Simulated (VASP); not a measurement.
# YS: convergence, energy along a vibration (SMASS = -2)

YS, atoms displaced along the mode, 2 atoms in the cell. PBEsol, energy along a line of displacements; PAW potentials Y_sv, S (PBE set). VASP 6.6.1.

Wanted: harmonic frequency within 1 %.

Mode: optical mode at Gamma along [111].

POSCAR of the starting run:
```
YS
1.0
    0.0000000000      2.7436500000      2.7436500000
    2.7436500000      0.0000000000      2.7436500000
    2.7436500000      2.7436500000      0.0000000000
Y S
1 1
Direct
    0.4977691446      0.4977691446      0.4977691446
    0.0061864029      0.0061864029      0.0061864029

    0.0030603433   0.0030603433   0.0030603433
   -0.0084866621  -0.0084866621  -0.0084866621
```

The series start from k mesh: 6 × 6 × 6; Cutoff (eV): 340; Step along the mode (Å): 0.02; Electronic threshold (eV): 1e-7; Smearing width (eV): 0.15; Precision and projection: Accurate, reciprocal space. Each series keeps the choices made before it, and each single choice may use up half of a tolerance.

## k mesh

| k mesh | Harmonic frequency (THz) | Time (s) |
|---|---|---|
| 3 × 3 × 3 | 9.769 | 19 |
| 4 × 4 × 4 | 8.663 | 24 |
| 5 × 5 × 5 | 8.941 | 29 |
| 6 × 6 × 6 | 8.82 | 41 |
| 8 × 8 × 8 | 8.78 | 77 |
| 10 × 10 × 10 | 8.63 | 135 |
| 12 × 12 × 12 (reference) | 8.746 | 301 |

Chosen: 12 × 12 × 12; the next looser run is off by more than half of the tolerance, so convergence isn't shown beyond this value.

## Cutoff (eV)

| Cutoff (eV) | Harmonic frequency (THz) | Time (s) |
|---|---|---|
| 190 | 8.656 | 147 |
| 230 | 8.763 | 193 |
| 260 | 8.764 | 217 |
| 300 | 8.772 | 267 |
| 340 | 8.746 | 301 |
| 390 (reference) | 8.738 | 492 |

Chosen: 230, the loosest value from which every tighter one stays within half of the tolerance.

## Electronic threshold (eV)

| Electronic threshold (eV) | Harmonic frequency (THz) | Time (s) |
|---|---|---|
| 0.001 | 8.769 | 205 |
| 0.0001 | 8.769 | 189 |
| 1e-5 | 8.769 | 201 |
| 1e-6 | 8.769 | 227 |
| 1e-7 | 8.769 | 293 |
| 1e-8 (reference) | 8.769 | 384 |

Chosen: 0.001.

## Smearing width (eV)

| Smearing width (eV) | Harmonic frequency (THz) | Time (s) |
|---|---|---|
| 0.4 | 8.755 | 185 |
| 0.3 | 8.753 | 176 |
| 0.2 | 8.756 | 180 |
| 0.15 | 8.769 | 205 |
| 0.1 (reference) | 8.796 | 173 |

Chosen: 0.4.

These runs use the 12 × 12 × 12 mesh.

## Precision and projection

| Precision and projection | Harmonic frequency (THz) | Time (s) |
|---|---|---|
| Accurate, reciprocal space | 8.755 | 185 |
| Normal, reciprocal space | 8.758 | 68 |
| Normal, Auto | 8.749 | 121 |

Chosen: Normal, reciprocal space, the fastest of those that stay within half of the tolerance.

Also changed on the way: Step along the mode (Å): 0.08.

## All choices together

| Input | Harmonic frequency (THz) | Time (s) |
|---|---|---|
| defaults on a coarse mesh (naive) | 9.781 | 2.9 |
| chosen settings | 8.758 | 68 |
| reference settings throughout | 8.77 | 625 |

The chosen settings stay within the tolerance of the reference run, but the reference itself isn't shown to be converged in: k mesh.

## The input

INCAR:
```
GGA = PS
PREC = Normal
ENCUT = 230
EDIFF = 0.001
ALGO = Normal
LREAL = False
LASPH = True
ISMEAR = 1
SIGMA = 0.4
ISYM = 0
LWAVE = False
LCHARG = False
IBRION = 0
SMASS = -2
POTIM = 1
NSW = 9
NELMIN = 4
KPAR = 2
```

KPOINTS:
```
Automatic mesh
0
Gamma
  12 12 12
  0 0 0
```

POSCAR:
```
YS
1.0
    0.0000000000      2.7436500000      2.7436500000
    2.7436500000      0.0000000000      2.7436500000
    2.7436500000      2.7436500000      0.0000000000
Y S
1 1
Direct
    0.4910765783      0.4910765783      0.4910765783
    0.0247456115      0.0247456115      0.0247456115

    0.0122413730   0.0122413730   0.0122413730
   -0.0339466485  -0.0339466485  -0.0339466485
```

Commands:
```
cat potpaw_PBE.64/Y_sv/POTCAR potpaw_PBE.64/S/POTCAR > POTCAR
mpirun -np 2 vasp_std > vasp.out
```

Limits: NELMIN = 4 forces that many electronic steps, so a loose EDIFF looks better here than it is.

The chosen input took VASP 6.6.1 68 s on 2 cores (Intel Xeon Platinum 8375C @ 2.90GHz (Ice Lake)), a shared host.

## An input that fails: POTIM multiplies the typed steps tenfold

It runs to its end, but against the unchanged starting input it is off by 299 % in the harmonic frequency.

Changes against the starting input:
```
- POTIM = 1
+ POTIM = 10
```
